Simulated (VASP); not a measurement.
Calculation: PBE GGA, VASP's PBE PAW potentials (set 64) (plane waves; VASP 6.6.1).

Gaps are without spin-orbit coupling.

Problem. Order these relaxed crystals by band gap, smallest first: AgI, P6_3mc (186); FeS2, Pa-3 (205); Na2S, Fm-3m (225); CsPbCl3, Pm-3m (221).

Solution. FeS2, Pa-3 (205) (0.45 eV), AgI, P6_3mc (186) (1.37 eV), CsPbCl3, Pm-3m (221) (2.21 eV), Na2S, Fm-3m (225) (2.47 eV)
